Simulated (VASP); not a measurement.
Output of a VASP run:

**OUTCAR**
```
 ion  position               nearest neighbor table
   1  0.004  0.004  0.996-   2 2.47   2 2.47   2 2.50   2 2.50
   2  0.250  0.250  0.250-   1 2.47   1 2.47   1 2.50   1 2.50
  LATTYP: Found a face centered cubic cell.
 ALAT       =     5.7486244726
 Subroutine PRICEL returns:
 Original cell was already a primitive cell.
 Subroutine GETGRP returns: Found  8 space group operations
The static configuration has the point symmetry C_2v.
 The point group associated with its full space group is D_2h.
The dynamic configuration has the point symmetry C_2v.
 Subroutine INISYM returns: Found  8 space group operations
 Subroutine IBZKPT returns following result:
 Found    171 irreducible k-points:

 Following reciprocal coordinates:
            Coordinates               Weight
  0.000000  0.000000  0.000000      1.000000
  0.100000  0.000000  0.000000      4.000000
  0.000000  0.000000  0.100000      4.000000
  0.200000  0.000000  0.000000      4.000000
  0.000000  0.000000  0.200000      4.000000
  0.300000  0.000000  0.000000      4.000000
  0.000000  0.000000  0.300000      4.000000
  0.400000  0.000000  0.000000      4.000000
  0.000000  0.000000  0.400000      4.000000
  0.500000  0.000000  0.000000      2.000000
  0.000000  0.000000  0.500000      2.000000
  0.100000  0.100000  0.000000      2.000000
  0.000000  0.100000  0.100000      4.000000
  0.200000  0.100000  0.000000      4.000000
  0.000000  0.200000  0.100000      8.000000
  0.100000  0.000000  0.200000      8.000000
  0.100000  0.100000 -0.100000      4.000000
  0.300000  0.100000  0.000000      4.000000
  0.000000  0.300000  0.100000      8.000000
  0.100000  0.000000  0.300000      8.000000
  0.100000  0.100000 -0.200000      4.000000
  0.400000  0.100000  0.000000      4.000000
  0.000000  0.400000  0.100000      8.000000
  0.100000  0.000000  0.400000      8.000000
  0.100000  0.100000 -0.300000      4.000000
  0.500000  0.100000  0.000000      4.000000
  0.000000  0.500000  0.100000      8.000000
  0.100000  0.000000  0.500000      8.000000
  0.100000  0.100000 -0.400000      4.000000
 -0.400000  0.100000  0.000000      4.000000
  0.000000 -0.400000  0.100000      8.000000
  0.100000  0.000000 -0.400000      8.000000
  0.100000  0.100000  0.500000      4.000000
 -0.300000  0.100000  0.000000      4.000000
  0.000000 -0.300000  0.100000      8.000000
  0.100000  0.000000 -0.300000      8.000000
  0.100000  0.100000  0.400000      4.000000
 -0.200000  0.100000  0.000000      4.000000
  0.000000 -0.200000  0.100000      8.000000
  0.100000  0.000000 -0.200000      8.000000
   k-points           NKPTS =    171   k-points in BZ     NKDIM =    171   number of bands    NBANDS=     18
   number of dos      NEDOS =    301   number of ions     NIONS =      2
   total plane-waves  NPLWV =  27000
   dimension x,y,z NGX =    30 NGY =   30 NGZ =   30
   dimension x,y,z NGXF=    60 NGYF=   60 NGZF=   60
   ions per type =               2
   PREC   = accura    normal or accurate (medium, high low for compatibility)
   ISTART =      0    job   : 0-new  1-cont  2-samecut
   ICHARG =      2    charge: 1-file 2-atom 10-const
   ISPIN  =      1    spin polarized calculation?
   LNONCOLLINEAR =      F non collinear calculations
   LSORBIT =      F    spin-orbit coupling
   INIWAV =      1    electr: 0-lowe 1-rand  2-diag
   ENCUT  =  480.0 eV  35.28 Ry    5.94 a.u.   7.26  7.26  7.26*2*pi/ulx,y,z
   NELM   =    100;   NELMIN=  2; NELMDL= -5     # of ELM steps
   EDIFF  = 0.1E-06   stopping-criterion for ELM
   LREAL  =      F    real-space projection
   NLSPLINE    = F    spline interpolate recip. space projectors
   LMAXMIX     =    4 max onsite mixed and CHGCAR
   VOSKOWN=      0    Vosko Wilk Nusair interpolation
   EDIFFG = 0.1E-05   stopping-criterion for IOM
   NSW    =      0    number of steps for IOM
   NBLOCK =      1;   KBLOCK =      1    inner block; outer block
...
```

File OSZICAR:
```
       N       E                     dE             d eps       ncg     rms          rms(c)
DAV:   1     0.156649477008E+03    0.15665E+03   -0.14869E+04  6322   0.398E+03
DAV:   2     0.107844068939E+02   -0.14587E+03   -0.14333E+03  6180   0.508E+02
DAV:   3    -0.850589254042E+01   -0.19290E+02   -0.19164E+02  6754   0.143E+02
DAV:   4    -0.909251776216E+01   -0.58663E+00   -0.58475E+00  7064   0.288E+01
DAV:   5    -0.910282469562E+01   -0.10307E-01   -0.10306E-01  6976   0.393E+00    0.301E+00
DAV:   6    -0.905580720697E+01    0.47017E-01   -0.20713E-02  6736   0.170E+00    0.180E+00
DAV:   7    -0.902780034947E+01    0.28007E-01   -0.51210E-02  6362   0.234E+00    0.155E-01
DAV:   8    -0.902952120086E+01   -0.17209E-02   -0.68985E-03  7204   0.132E+00    0.548E-02
DAV:   9    -0.902952514626E+01   -0.39454E-05   -0.27326E-04  7970   0.329E-01    0.197E-02
DAV:  10    -0.902956288905E+01   -0.37743E-04   -0.11815E-04  6592   0.155E-01    0.542E-03
DAV:  11    -0.902956440838E+01   -0.15193E-05   -0.11200E-05  7852   0.636E-02    0.218E-03
DAV:  12    -0.902956468337E+01   -0.27500E-06   -0.79106E-07  6544   0.125E-02    0.252E-04
DAV:  13    -0.902956462901E+01    0.54366E-07   -0.27849E-08  4120   0.234E-03
   1 F= -.90295646E+01 E0= -.90296214E+01  d E =0.170250E-03
```

### OUTCAR
```
------------------------ aborting loop because EDIFF is reached ----------------------------------------
  FORCE on cell =-STRESS in cart. coord.  units (eV):
  Direction    XX          YY          ZZ          XY          YZ          ZX
  --------------------------------------------------------------------------------------
  Total        0.0742559      0.0742559      0.0640180      0.1899746      0.0000000      0.0000000
  in kB        2.5050126      2.5050126      2.1596387      6.4087639      0.0000000      0.0000000
  external PRESSURE =       2.3898879 kB  Pullay stress =       0.0000000 kB
  volume of cell :       47.49
      direct lattice vectors                 reciprocal lattice vectors
     0.000000000  2.874312236  2.874312236    -0.173954657  0.173954657  0.173954657
     2.874312236  0.000000000  2.874312236     0.173954657 -0.173954657  0.173954657
     2.874312236  2.874312236  0.000000000     0.173954657  0.173954657 -0.173954657
 POSITION                                       TOTAL-FORCE (eV/Angst)
 -----------------------------------------------------------------------------------
      2.87431      2.87431      0.02500         0.000000      0.000000     -0.254650
      1.43716      1.43716      1.43716        -0.000000     -0.000000      0.254650
 -----------------------------------------------------------------------------------
    total drift:                               -0.000002     -0.000002      0.000154
  FREE ENERGIE OF THE ION-ELECTRON SYSTEM (eV)
  ---------------------------------------------------
  free  energy   TOTEN  =        -9.0295646290 eV

  energy  without entropy=       -9.0297348789  energy(sigma->0) =       -9.02962138
```
(Selected blocks of OUTCAR.)

File POSCAR:
```
Ge
1
    0.0000000000     2.8743122363     2.8743122363
    2.8743122363     0.0000000000     2.8743122363
    2.8743122363     2.8743122363     0.0000000000
Ge
2
Direct
  0.0043488664   0.0043488664  -0.0043488664
  0.2500000000   0.2500000000   0.2500000000
```

Reconstruct the remaining input files.

Several could match; the one computed here: the input of the run itself, PBE GGA, plane waves, VASP's PBE PAW potentials (set 64).

### INCAR
```
ALGO=Normal
EDIFF=1E-7
ENCUT=480
GGA=PE
ISIF=2
ISMEAR=1
LASPH=T
LCHARG=F
LMAXMIX=4
LREAL=F
LWAVE=F
NELM=100
PREC=Accurate
SIGMA=0.1
SYSTEM=Ge
```

KPOINTS:
```
Automatic
0
gamma
10 10 10
```

POTCAR, in this order: Ge_d (PBE.64 set). Program: vasp_std.

The compound is Ge in the diamond structure. This cell was strained or had an atom moved on purpose.
